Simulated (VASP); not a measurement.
These are optB88-vdW, VASP's PBE PAW potentials (set 64) (plane waves; VASP) values and carry that method's errors.

The input files of a VASP run:

### POSCAR
```
YN
1
   -0.0000000000     2.4478072266     2.4478072266
    2.4478072266     0.0000000000     2.4478072266
    2.4478072266     2.4478072266     0.0000000000
Y N
1 1
Direct
  0.0000000000   0.0000000000   0.0000000000
  0.5000000000   0.5000000000   0.5000000000
```

### KPOINTS
```
k-points along high-symmetry lines
15
Line-mode
Reciprocal
  0.000000   0.000000   0.000000 ! GAMMA
  0.500000   0.000000   0.500000 ! X

  0.500000   0.000000   0.500000 ! X
  0.625000   0.250000   0.625000 ! U

  0.375000   0.375000   0.750000 ! K
  0.000000   0.000000   0.000000 ! GAMMA

  0.000000   0.000000   0.000000 ! GAMMA
  0.500000   0.500000   0.500000 ! L

  0.500000   0.500000   0.500000 ! L
  0.500000   0.250000   0.750000 ! W

  0.500000   0.250000   0.750000 ! W
  0.500000   0.000000   0.500000 ! X
```

**INCAR**
```
SYSTEM = YN
PREC = Accurate
ENCUT = 520
EDIFF = 1E-7
NELM = 100
ALGO = Normal
LREAL = .FALSE.
LASPH = .TRUE.
ISMEAR = 0
SIGMA = 0.05
GGA = BO
PARAM1 = 0.1833333333
PARAM2 = 0.22
LUSE_VDW = .TRUE.
AGGAC = 0.0
LMAXMIX = 4
LWAVE = .FALSE.
LCHARG = .FALSE.
LORBIT = 11
ICHARG = 11
```

POTCAR, in this order: Y_sv N (PBE.64 set). Program: vasp_std. Read from the step before: CHGCAR.

What VASP printed:

File OUTCAR:
```
 ion  position               nearest neighbor table
   1  0.000  0.000  0.000-   2 2.45   2 2.45   2 2.45   2 2.45   2 2.45   2 2.45
   2  0.500  0.500  0.500-   1 2.45   1 2.45   1 2.45   1 2.45   1 2.45   1 2.45
  LATTYP: Found a face centered cubic cell.
 ALAT       =     4.8956144532
 Subroutine PRICEL returns:
 Original cell was already a primitive cell.
 Subroutine GETGRP returns: Found 48 space group operations
The static configuration has the point symmetry O_h .
The dynamic configuration has the point symmetry O_h .
 Subroutine INISYM returns: Found 48 space group operations
   k-points           NKPTS =     90   k-points in BZ     NKDIM =     90   number of bands    NBANDS=     12
   number of dos      NEDOS =    301   number of ions     NIONS =      2
   total plane-waves  NPLWV =  21952
   dimension x,y,z NGX =    28 NGY =   28 NGZ =   28
   dimension x,y,z NGXF=    56 NGYF=   56 NGZF=   56
   ions per type =               1   1
   PREC   = accura    normal or accurate (medium, high low for compatibility)
   ISTART =      0    job   : 0-new  1-cont  2-samecut
   ICHARG =     11    charge: 1-file 2-atom 10-const
   ISPIN  =      1    spin polarized calculation?
   LNONCOLLINEAR =      F non collinear calculations
   LSORBIT =      F    spin-orbit coupling
   INIWAV =      1    electr: 0-lowe 1-rand  2-diag
   ENCUT  =  520.0 eV  38.22 Ry    6.18 a.u.   6.44  6.44  6.44*2*pi/ulx,y,z
...
```

File OSZICAR:
```
       N       E                     dE             d eps       ncg     rms          rms(c)
DAV:   1     0.568582393311E+02    0.56858E+02   -0.88010E+03  2160   0.133E+03
DAV:   2    -0.897414263440E+01   -0.65832E+02   -0.60814E+02  2696   0.252E+02
DAV:   3    -0.122808838505E+02   -0.33067E+01   -0.31296E+01  3024   0.458E+01
DAV:   4    -0.123936988634E+02   -0.11282E+00   -0.11269E+00  2880   0.778E+00
DAV:   5    -0.123956484421E+02   -0.19496E-02   -0.19490E-02  2876   0.869E-01
DAV:   6    -0.123956945381E+02   -0.46096E-04   -0.46095E-04  2936   0.986E-02
DAV:   7    -0.123956953210E+02   -0.78288E-06   -0.78282E-06  2852   0.106E-02
DAV:   8    -0.123956953344E+02   -0.13421E-07   -0.13867E-07  1884   0.109E-03
   1 F= -.12395695E+02 E0= -.12395693E+02  d E =-.482799E-05
```

**OUTCAR**
```
 val. band max:        4.0188319443   @ k =   0.0000   0.0000   0.0000

 cond. band min:       4.2742768552   @ k =   0.5000   0.0000   0.5000



 k-point     1 :       0.0000    0.0000    0.0000
  band No.  band energies     occupation
      1     -36.9295      2.00000
      2     -16.5640      2.00000
      3     -16.5640      2.00000
      4     -16.5640      2.00000
      5      -8.8033      2.00000
      6       4.0188      1.99982
      7       4.0188      1.99982
      8       4.0188      1.99982
      9       7.1461      0.00000
     10       7.1461      0.00000
     11       7.1461      0.00000
     12       8.3056      0.00000

 k-point     2 :       0.0357    0.0000    0.0357
  band No.  band energies     occupation
      1     -36.9276      2.00000
      2     -16.5798      2.00000
      3     -16.5681      2.00000
      4     -16.5681      2.00000
      5      -8.7739      2.00000
      6       3.8408      2.00000
      7       3.9888      2.00000
      8       3.9888      2.00000
      9       7.0861      0.00000
     10       7.2293      0.00000
     11       7.2293      0.00000
     12       8.3943      0.00000

 k-point     3 :       0.0714    0.0000    0.0714
  band No.  band energies     occupation
      1     -36.9220      2.00000
      2     -16.6251      2.00000
      3     -16.5799      2.00000
      4     -16.5799      2.00000
      5      -8.6901      2.00000
      6       3.4018      2.00000
      7       3.9101      2.00000
      8       3.9101      2.00000
      9       6.9172      0.00000
     10       7.4659      0.00000
     11       7.4659      0.00000
     12       8.5550      0.00000

 k-point     4 :       0.1071    0.0000    0.1071
  band No.  band energies     occupation
      1     -36.9130      2.00000
      2     -16.6948      2.00000
      3     -16.5990      2.00000
      4     -16.5990      2.00000
      5      -8.5649      2.00000
      6       2.8647      2.00000
      7       3.8078      2.00000
...
```

The density is held fixed in this step, so its total energy and stress have no physical meaning.

The compound is YN in the rock salt structure. It was relaxed first.
